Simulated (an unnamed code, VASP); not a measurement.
**GeF2 in two plane-wave programs**

Wanted: the spread between two codes on one cell, functional and k mesh. The structure shown is the end of the unnamed-code relaxation below.

Program: the unnamed code. Level of theory: plane waves, with VASP 6.6.1 beside it; PBE. Results are calculated unless marked as measured.

### 1. Starting point

The cell holds 3 atoms: 1 Ge and 2 F. Its edges and angles: a = 3.773 Å, b = 3.773 Å, c = 27.600 Å, α = 90.0°, β = 90.0°, γ = 120.0°. Vacuum lies along c.

Coordinates:

```cif
data_structure
_symmetry_space_group_name_H-M 'P 1'
_symmetry_Int_Tables_number 1
_cell_length_a 3.7728
_cell_length_b 3.7728
_cell_length_c 27.6000
_cell_angle_alpha 90.000
_cell_angle_beta 90.000
_cell_angle_gamma 120.000
_cell_volume 340.23
loop_
_atom_site_label
_atom_site_type_symbol
_atom_site_fract_x
_atom_site_fract_y
_atom_site_fract_z
_atom_site_occupancy
Ge1 Ge 0.00000 0.00000 0.36232 1
F2 F 0.33333 0.66667 0.39329 1
F3 F 0.66667 0.33333 0.33135 1
```

### 2. The unnamed code: relaxation, PBE

The unnamed code runs on its PAW soft_1 files.

This run makes the geometry at which the two programs are then compared.

input.yaml reads:

```yaml
crystal:
  lattice:
    - [3.7728403663, 0.0, 0.0]
    - [-1.8864201831, 3.2673756016, 0.0]
    - [0.0, 0.0, 27.6]
  atoms:
    - { symbol: Ge, position: [0.0, 0.0, 0.3623188406] }
    - { symbol: F, position: [0.3333333333, 0.6666666667, 0.3941361992] }
    - { symbol: F, position: [0.6666666667, 0.3333333333, 0.330501482] }
  periodic: [true, true, false]
kpoints:
  mp_grid: { grid: [9, 9, 1] }
hamiltonian:
  xc: pbe
  pseudopotentials: { kind: paw, paw: { folder: soft_1 } }
scf:
  occupations: { method: fixed }
output:
  forces: true
  stress: true
  eigenvalues: true
relax:
  adjacent_minimum: "off"
  f_tol: 0.001
  max_steps: 60
```

Launch:

```sh
$ dft run input.yaml --threads 4 --pin off --max-ram 16384MiB --backend cpu --events-out ev --progress --plain --runs-dir out
```

Numbers of over 12 decimals in the logs are rounded to 6 here.

The program printed:

```text
Warning: output.stress: scf.convergence.dr2_threshold = 1e-9 eV (the default of a walk held to its f_tol) is looser than the 3e-10 eV advised for a printed stress (1e-10 eV for each atom of the cell: 3). What an SCF threshold leaves in a stress goes as its square root, and in the free energy as the threshold itself, and one threshold admits the most on a small cell: [figures from the program's tests cut] Every solve  [...]
Engine: dft, aarch64-unknown-linux-gnu
Pseudopotentials: kind: paw
Pseudopotential: Ge, paw, valence charge 14, recommended cutoff 420 eV (normal), soft_1/Ge.paw
Pseudopotential: F, paw, valence charge 7, recommended cutoff 420 eV (normal), soft_1/F.paw
Functional definition: PBE
  parameter kappa = 0.804
  parameter beta = 0.066725
  exchange = pbe_x(kappa = kappa, mu = beta*pi^2/3)
  correlation = pbe_c(beta = beta)
Crystal: 3 atoms, lattice volume = 340.233 Å³
Basis set: ecut = 420 eV, 6681 PW (Γ), exchange–correlation on 54×54×384 points (8 copies of the dense FFT grid, shifted against one another)
Bands: 18, of which v1, the nominal top of the filled ones, is band 14 counted from 1 (13 counted from 0)
Symmetry: 12 space group operations
Space group: P-3m1 (ITA 164), of the structure as read, at distance tolerance 7.0e-5 Å
k-points: 12 of 81
Non-local potential: Ge, projectors of the file, l = 0: 2, l = 1: 2, l = 2: 3, l = 3: 1
Non-local potential: F, projectors of the file, l = 0: 2, l = 1: 2, l = 2: 1
PAW form: soft (Blöchl's): semilocal exchange-correlation on the pseudo side does not see the compensation charge
PAW one-centre angular grid: Ge, 590 points (default); XC on 64 Gauss nodes
PAW one-centre angular grid: F, 110 points (default); XC on 64 Gauss nodes
Initial density: superposition of atomic densities (neutral atoms: chi_scale 0, normalization atom)
Initial wavefunctions: pseudopotential atomic-orbital guess
Functional: x = pbe(κ = 0.804, μ = 0.219515), c = pbe(β = 0.066725)
SCF iter   1: F=—  HF=-5913.654452 eV  |F-HF|=—  |Δ(HF+E_count)|=         —  Δρ=4.34e-2  dr2=6.68e0  ethr=3.10e-3  ⟨swp⟩=5.2  Hψ=944  notcnv=0  defer=21
preconditioner: auto → none  [insulator: Δε(μ)=4.198 eV  Ē_g=19.788 eV  n_scr=14 (ndim 8)  ℏωp=10.7 eV  f_vac=0.821  ε∞_Penn≈1.3]
SCF iter   2: F=—  HF=-5912.355520 eV  |F-HF|=—  |Δ(HF+E_count)|=    1.30e0  Δρ=4.00e-2  dr2=2.89e0  ethr=3.10e-3  ⟨swp⟩=4.0  Hψ=581  notcnv=0  defer=21
SCF iter   3: F=—  HF=-5911.670139 eV  |F-HF|=—  |Δ(HF+E_count)|=   6.85e-1  Δρ=5.76e-3  dr2=1.33e-1  ethr=3.10e-3  ⟨swp⟩=2.8  Hψ=470  notcnv=0  defer=18
SCF iter   4: F=—  HF=-5911.649996 eV  |F-HF|=—  |Δ(HF+E_count)|=   2.01e-2  Δρ=4.18e-3  dr2=5.23e-2  ethr=4.75e-4  ⟨swp⟩=4.1  Hψ=543  notcnv=0  defer=23
SCF iter   5: F=—  HF=-5911.636561 eV  |F-HF|=—  |Δ(HF+E_count)|=   1.34e-2  Δρ=8.64e-4  dr2=1.71e-3  ethr=1.87e-4  ⟨swp⟩=2.0  Hψ=306  notcnv=0  defer=23
SCF iter   6: F=—  HF=-5911.636360 eV  |F-HF|=—  |Δ(HF+E_count)|=   2.01e-4  Δρ=1.63e-4  dr2=7.28e-5  ethr=6.12e-6  ⟨swp⟩=2.6  Hψ=416  notcnv=0  defer=23
SCF iter   7: F=—  HF=-5911.636406 eV  |F-HF|=—  |Δ(HF+E_count)|=   4.64e-5  Δρ=5.58e-5  dr2=9.26e-6  ethr=2.60e-7  ⟨swp⟩=2.6  Hψ=334  notcnv=0  defer=23
SCF iter   8: F=—  HF=-5911.636405 eV  |F-HF|=—  |Δ(HF+E_count)|=   1.88e-6  Δρ=6.18e-6  dr2=1.26e-7  ethr=3.31e-8  ⟨swp⟩=2.1  Hψ=307  notcnv=0  defer=23
SCF iter   9: F=-5911.636405 eV  HF=-5911.636405 eV  |F-HF|=1.80e-9  |Δ(HF+E_count)|=   4.51e-8  Δρ=1.62e-6  dr2=6.70e-9  ethr=3.57e-10  ⟨swp⟩=12.2  Hψ=1286  notcnv=0
SCF 1 converged in 9 iterations: F = -5911.636405 eV  dr2 = 6.70e-9
  greatest PAW one-centre occupation: 0.999 electrons in one spin orbital (limit 2), on the Ge atom at site 0 (counted from 0), in its partial waves of l = 2
relax step   1: F+E_penalty+E_count = -5911.63640455 eV  Δ(F+E_penalty+E_count) = +0.000e0 eV  max|allowed force component| = 8.641e-2 eV/Å  Δτ_max = 0.0000 Å  (9 SCF iters, dr2 threshold 1.00e-7 eV, accepted)
[...]
relax step   2: F+E_penalty+E_count = -5911.63841762 eV  Δ(F+E_penalty+E_count) = -2.013e-3 eV  max|allowed force component| = 4.317e-3 eV/Å  Δτ_max = 0.0245 Å  (5 SCF iters, dr2 threshold 4.67e-7 eV, accepted)
[...]
relax step   3: F+E_penalty+E_count = -5911.63841766 eV  Δ(F+E_penalty+E_count) = -4.508e-8 eV  max|allowed force component| = 4.070e-3 eV/Å  Δτ_max = 0.0000 Å  (6 SCF iters, accepted)
[...]
relax step   4: F+E_penalty+E_count = -5911.63842215 eV  Δ(F+E_penalty+E_count) = -4.490e-6 eV  max|allowed force component| = 8.258e-5 eV/Å  Δτ_max = 0.0011 Å  (6 SCF iters, accepted)
SCF converged after 6 iterations
Free energy (F): -5911.638422 eV
Harris-Foulkes:  -5911.638422 eV  (|F-HF|=5.46e-12)
Internal energy: -5911.638422 eV  (E = F + TS)
E sigma→0 (E₀):  -5911.638422 eV
Fermi energy:    -6.908482 eV
--- Per-component energies (eV) ---
  E_band       = -558.225592
  E_kinetic    = 481.022305
  E_local      = -38109.758223  (includes V_loc(G=0)·N_el)
  E_nonlocal   = 382.606687
  E_hartree    = 18682.367596
  E_xc         = -224.991058
  E_vxc        = -260.889926  (∫ρ·V_xc dr)
  E_paw        = -2411.065956  (= ΣΔE_a)
  E_vpaw       = -415.942959  (= ΣTr[D̂ρ^β])
  E_aug_tail   = 0.001389  (compensation charges beyond the density's cutoff)
  E_ewald      = 15288.178838
  E_smearing   = -0.000000  (= −TS)
  E_closure    = 0.000000  (closes the sum)
  Σ components = -5911.638422   (vs F -5911.638422, Δ=0.00e0)
--- Forces (eV/Å), atoms counted from 1 ---
  atom   1  Ge     0.00000000     0.00000000     0.00000000
  atom   2  F     -0.00000000     0.00000000     0.00008258
  atom   3  F      0.00000000    -0.00000000    -0.00008258
  max |Σ_I F_I| component: 4.63e-18 eV/Å
--- 2D stress c σ (N/m, compression-positive) ---
       -2.342687      -0.000000      -0.000000
       -0.000000      -2.342687      -0.000000
        0.000000       0.000000       0.000000
  P = ½ c Tr σ = -2.3427 N/m
--- Band table (eV; the first three rows and the last of 12) ---
  k-point 0: bands = [... 10 lower, -9.7372, -9.7372, -9.1536, -8.7541, -4.0192, -0.6786, -0.6786, -0.4064]
  k-point 1: bands = [... 10 lower, -9.5931, -9.5774, -9.0626, -8.5128, -3.8823, -1.0501 (-1.0501°), -0.5690, -0.1212]
  k-point 2: bands = [... 10 lower, -9.4746, -9.4215, -8.9563, -7.9730, -3.5428, -1.5037, -0.2943, 0.3979]
  k-point 11: bands = [... 10 lower, -9.8267, -8.9513, -8.9513, -6.9085, -2.3120, -0.9753, -0.9753, 3.2273]
  ° read free of the cell's end (the report's vacuum.weakly_bound_levels)
--- Relaxed structure (4 steps of the walk, 4 accepted, 0 SCFs on fresh bases) ---
  F+E_penalty+E_count = -5911.63842215 eV   max|allowed force component| = 8.258e-5 eV/Å
  cell:  # Å, volume = 340.2331 Å³
    - [3.772840, -2.8867509266811946e-11, 0.0]
    - [-1.886420, 3.267376, 0.0]
    - [0.0, 0.0, 27.6]
  atoms:
    - { symbol: Ge, position: [0, 0, 0.362319] }
    - { symbol: F, position: [0.333333, 0.666667, 0.393289] }
    - { symbol: F, position: [0.666667, 0.333333, 0.331349] }
```

The job ended after 5.2 s (4 threads of Arm Neoverse V1, shared host; peak memory 0.58 GiB).

In the SCF lines HF is the Harris–Foulkes energy and dr2 the Hartree energy of the density residual, in eV; the loop may stop once dr2 is under the threshold and the program's other checks hold. Hψ counts applications of the Hamiltonian.

### 3. VASP: single point, PBE, pair 1

The same cell, functional and mesh now go to VASP, with its own data sets.

Lines of VASP's logs that name or quote its potential files are left out.

INCAR reads:

```
SYSTEM = GeF2
PREC = Accurate
ENCUT = 520
EDIFF = 1E-06
NELM = 120
ISMEAR = 0
SIGMA = 0.01
LREAL = .FALSE.
ALGO = Normal
GGA = PE
NBANDS = 20
LORBIT = 11
LWAVE = .FALSE.
LCHARG = .FALSE.
ISIF = 2
LDIPOL = .TRUE.
IDIPOL = 3
DIPOL = 0.5 0.5 0.362
LVHAR = .TRUE.
LASPH = .TRUE.
GGA_COMPAT = .FALSE.
EFERMI = MIDGAP
NELMDL = -8
KPAR = 2
```

POSCAR reads:

```
GeF2
1.0
    3.7728403663      0.0000000000      0.0000000000
   -1.8864201831      3.2673756016      0.0000000000
    0.0000000000      0.0000000000     27.6000000000
Ge F
1 2
Direct
    0.0000000000      0.0000000000      0.3623188406
    0.3333333333      0.6666666667      0.3932886331
    0.6666666667      0.3333333333      0.3313490481
```

KPOINTS reads:

```
Automatic mesh
0
Gamma
9 9 1
0 0 0
```

Potentials, in the order of the species: Ge_d and F (PBE family, release 64).

Launch:

```sh
$ mpirun -np 2 vasp_std
```

The program printed:

```text
[banner, memory and clock lines left out]
running    2 mpi-ranks, on    1 nodes
 distrk:  each k-point on    1 cores,    2 groups
 distr:  one band on    1 cores,    1 groups

 POSCAR found type information on POSCAR GeF
 POSCAR found :  2 types and       3 ions
 LDA part: xc-table for (Slater+PW92), standard interpolation
 POSCAR, INCAR and KPOINTS ok, starting setup
 FFT: planning ... GRIDC
 FFT: planning ... GRID_SOFT
 FFT: planning ... GRID
 WAVECAR not read
 entering main loop
       N       E                     dE             d eps       ncg     rms          rms(c)
DAV:   1     0.269168979582E+03    0.26917E+03   -0.11929E+04   536   0.125E+03
DAV:   2     0.306122461871E+02   -0.23856E+03   -0.23171E+03   680   0.279E+02
DAV:   3    -0.144231618649E+02   -0.45035E+02   -0.44871E+02   656   0.147E+02
DAV:   4    -0.156484919681E+02   -0.12253E+01   -0.12204E+01   664   0.315E+01
DAV:   5    -0.156686027954E+02   -0.20111E-01   -0.20108E-01   584   0.376E+00
DAV:   6    -0.156690692620E+02   -0.46647E-03   -0.46647E-03   676   0.559E-01
DAV:   7    -0.156690933708E+02   -0.24109E-04   -0.24109E-04   676   0.996E-02
DAV:   8    -0.156690936733E+02   -0.30246E-06   -0.30224E-06   572   0.107E-02    0.797E+00
DAV:   9    -0.136973178541E+02    0.19718E+01   -0.10572E+01   624   0.327E+01    0.295E+00
DAV:  10    -0.136685548104E+02    0.28763E-01   -0.49240E-01   504   0.438E+00    0.172E+00
DAV:  11    -0.136409782633E+02    0.27577E-01   -0.11902E-01   528   0.340E+00    0.301E-01
DAV:  12    -0.136408244378E+02    0.15383E-03   -0.18708E-02   636   0.118E+00    0.118E-01
DAV:  13    -0.136417319729E+02   -0.90754E-03   -0.21497E-03   520   0.523E-01    0.377E-02
DAV:  14    -0.136417165157E+02    0.15457E-04   -0.28941E-04   656   0.175E-01    0.135E-02
DAV:  15    -0.136418094945E+02   -0.92979E-04   -0.24628E-05   584   0.411E-02    0.983E-03
DAV:  16    -0.136419973484E+02   -0.18785E-03   -0.19834E-05   560   0.327E-02    0.552E-03
DAV:  17    -0.136421423160E+02   -0.14497E-03   -0.10167E-05   576   0.314E-02    0.239E-03
DAV:  18    -0.136421955093E+02   -0.53193E-04   -0.62449E-06   528   0.148E-02    0.145E-03
DAV:  19    -0.136422247056E+02   -0.29196E-04   -0.11883E-06   508   0.113E-02    0.774E-04
DAV:  20    -0.136422466039E+02   -0.21898E-04   -0.64686E-07   484   0.354E-03    0.572E-04
DAV:  21    -0.136422567155E+02   -0.10112E-04   -0.26605E-07   496   0.339E-03    0.209E-04
DAV:  22    -0.136422602816E+02   -0.35661E-05   -0.63144E-08   508   0.146E-03    0.155E-04
DAV:  23    -0.136422615587E+02   -0.12771E-05   -0.12589E-08   452   0.751E-04    0.537E-05
DAV:  24    -0.136422623023E+02   -0.74359E-06   -0.86024E-09   460   0.693E-04
   1 F= -.13642262E+02 E0= -.13642262E+02  d E =0.000000E+00
```

Parts of OUTCAR (step 3):

```text
ion  position               nearest neighbor table
   1  0.000  0.000  0.362-   3 2.34   2 2.34   3 2.34   2 2.34   3 2.34   2 2.34
   2  0.333  0.667  0.393-   1 2.34   1 2.34   1 2.34
   3  0.667  0.333  0.331-   1 2.34   1 2.34   1 2.34

  LATTYP: Found a hexagonal cell.
 ALAT       =     3.7728403663
 C/A-ratio  =     7.3154433584

 Subroutine GETGRP returns: Found 12 space group operations
 (whereof  6 operations were pure point group operations)

The static configuration has the point symmetry C_3v.
 The point group associated with its full space group is D_3d.

 Found     12 irreducible k-points:

   k-points           NKPTS =     12   k-points in BZ     NKDIM =     12   number of bands    NBANDS=     20

   dimension x,y,z NGX =    28 NGY =   28 NGZ =  210
   dimension x,y,z NGXF=    56 NGYF=   56 NGZF=  420

   ENCUT  =  520.0 eV  38.22 Ry    6.18 a.u.   7.01  7.01 51.32*2*pi/ulx,y,z

   NELECT =      28.0000    total number of electrons

 k-points in reciprocal lattice and weights: Automatic mesh
   0.00000000  0.00000000  0.00000000       0.012
   0.11111111  0.00000000  0.00000000       0.074
   0.22222222  0.00000000  0.00000000       0.074
   0.33333333  0.00000000  0.00000000       0.074
   0.44444444  0.00000000  0.00000000       0.074
   0.11111111  0.11111111  0.00000000       0.074
   0.22222222  0.11111111  0.00000000       0.148
   0.33333333  0.11111111  0.00000000       0.148
   0.44444444  0.11111111  0.00000000       0.074
   0.22222222  0.22222222  0.00000000       0.074
   0.33333333  0.22222222  0.00000000       0.148
   0.33333333  0.33333333  0.00000000       0.025

 dipolmoment           0.000000      0.000000      0.000002 electrons x Angstroem

 average (electrostatic) potential at core
       1 -84.3001       2 -83.5968       3 -83.5968

 E-fermi :  -4.4395

 k-point     1 :       0.0000    0.0000    0.0000
  band No.  band energies     occupation
    ...
     10      -8.9045      2.00000
     11      -8.7079      2.00000
     12      -8.7079      2.00000
     13      -8.1223      2.00000
     14      -7.7268      2.00000
     15      -2.9971      0.00000
     16       0.3414      0.00000
     17       0.3414      0.00000
     18       0.6297      0.00000
     19       0.9717      0.00000
    ...

 k-point     2 :       0.1111    0.0000    0.0000
  band No.  band energies     occupation
    ...
     10      -9.1181      2.00000
     11      -8.5624      2.00000
     12      -8.5478      2.00000
     13      -8.0309      2.00000
     14      -7.4863      2.00000
     15      -2.8604      0.00000
     16      -0.0287      0.00000
     17       0.4511      0.00000
     18       0.9104      0.00000
     19       1.1388      0.00000
    ...

 k-point     3 :       0.2222    0.0000    0.0000
  band No.  band energies     occupation
    ...
     10      -9.4071      2.00000
     11      -8.4427      2.00000
     12      -8.3917      2.00000
     13      -7.9238      2.00000
     14      -6.9471      2.00000
     15      -2.5216      0.00000
     16      -0.4838      0.00000
     17       0.7261      0.00000
     18       1.4302      0.00000
     19       1.6330      0.00000
    ...

  Total       -1.8420569     -1.8420569     -0.0860687     -0.0000000      0.0000000      0.0000000
  in kB       -8.6743523     -8.6743523     -0.4053024     -0.0000000      0.0000000      0.0000000
  external PRESSURE =      -5.9180023 kB  Pullay stress =       0.0000000 kB

  energy-cutoff  :      520.00
  volume of cell :      340.23
      direct lattice vectors                 reciprocal lattice vectors
     3.772840366  0.000000000  0.000000000     0.265052296  0.153028014  0.000000000
    -1.886420183  3.267375602  0.000000000     0.000000000  0.306056028  0.000000000
     0.000000000  0.000000000 27.600000000     0.000000000  0.000000000  0.036231884

 POSITION                                       TOTAL-FORCE (eV/Angst)
 -----------------------------------------------------------------------------------
      0.00000      0.00000     10.00000        -0.000000      0.000000     -0.000000
     -0.00000      2.17825     10.85477         0.000000     -0.000000      0.004870
      1.88642      1.08913      9.14523        -0.000000     -0.000000     -0.004870
 -----------------------------------------------------------------------------------
    total drift:                               -0.000000     -0.000000      0.000569

  FREE ENERGIE OF THE ION-ELECTRON SYSTEM (eV)
  ---------------------------------------------------
  free  energy   TOTEN  =       -13.6422623023 eV

  energy  without entropy=      -13.6422623023  energy(sigma->0) =      -13.64226230

 vacuum level on the upper side and lower side of the slab         1.030         1.030

 total charge
# of ion       s       p       d       tot
------------------------------------------
    1        1.457   0.360  10.027  11.844
    2        1.744   4.297   0.000   6.041
    3        1.744   4.297   0.000   6.041
--------------------------------------------------
tot          4.944   8.955  10.027  23.927

[... 3 further parts left out ...]
```

The run ends at a pressure of -0.59 GPa, with forces up to 0.0049 eV/Å.

### 4. Comparison

Known differences besides the potentials themselves: fixed occupations in the unnamed code, narrow Gaussian smearing in VASP; the unnamed code cuts the interaction across the vacuum, VASP repeats the sheet with a dipole correction (LDIPOL); the cutoff is 420 eV in the unnamed code and 520 eV in VASP. Total energies have different zeros and are not compared.

Compared:

```csv
quantity,unnamed code,VASP,difference
gap on the k mesh (eV),2.889,2.885,+0.004
```

The largest component of a force difference here is 5 meV/Å. A gap on the mesh is an upper bound, since the band edges may lie between its points. Where the cell holds vacuum, a pressure given here is an average over it and none of the material.

### 5. The unnamed code: relaxation, PBE

This run makes the geometry at which the two programs are then compared.

The structure compared here is the end of the unnamed-code relaxation.

input.yaml, the sections that differ from step 2:

```yaml
crystal:
  lattice:
    - [3.6650449272, 0.0, 0.0]
    - [-1.8325224636, 3.1117862873, 0.0]
    - [0.0, 0.0, 27.6]
  atoms:
    - { symbol: Ge, position: [0.0, 0.0, 0.3623188406] }
    - { symbol: F, position: [0.3335572977, 0.6671145954, 0.3972363634] }
    - { symbol: F, position: [0.6664427023, 0.3328854046, 0.3274013178] }
  periodic: [true, true, false]
# kpoints, hamiltonian, scf, output, relax: as in step 2
```

Launch:

```sh
$ dft run input.yaml --threads 4 --pin off --max-ram 16384MiB --backend cpu --events-out ev --progress --plain --runs-dir out
```

The program printed:

```text
[...]
Crystal: 3 atoms, lattice volume = 314.773 Å³
Basis set: ecut = 420 eV, 6069 PW (Γ), exchange–correlation on 50×50×384 points (8 copies of the dense FFT grid, shifted against one another)
Bands: 18, of which v1, the nominal top of the filled ones, is band 14 counted from 1 (13 counted from 0)
Symmetry: 4 space group operations
[...]
--- Relaxed structure (3 steps of the walk, 3 accepted, 0 SCFs on fresh bases) ---
  F+E_penalty+E_count = -5911.72020742 eV   max|allowed force component| = 1.521e-4 eV/Å
  cell:  # Å, volume = 314.7735 Å³
    - [3.6650449272, 0.0, 0.0]
    - [-1.8325224636, 3.1117862873, 0.0]
    - [0.0, 0.0, 27.6]
  atoms:
    - { symbol: Ge, position: [0, 0.0, 0.362319] }
    - { symbol: F, position: [0.333630, 0.667259, 0.396791] }
    - { symbol: F, position: [0.666370, 0.332741, 0.327846] }
[key lines of the parts left out:]
SCF converged after 5 iterations
Free energy (F): -5911.720207 eV
Fermi energy:    -6.870778 eV
P = ½ c Tr σ = -0.4944 N/m
```

Wall time 7 s (4 threads of Arm Neoverse V1, shared host); peak memory 0.61 GiB.

(Part 1 of 2 ends here.)

[Lines on the potential files, build, host, timing and source positions are cut from VASP's logs without a mark.]

[Logs are printed without paths, hosts, clocks, repeated set-up lines and the standing remarks that a program may print on its own settings, such as how far it seeks lower states.]

[Hosts, paths, dates, database ids (printed as entryN), source tags and the programs' standing remarks are cut or masked in the printed files.]

[VASP runs that did not converge can be left out without a line of their own.]
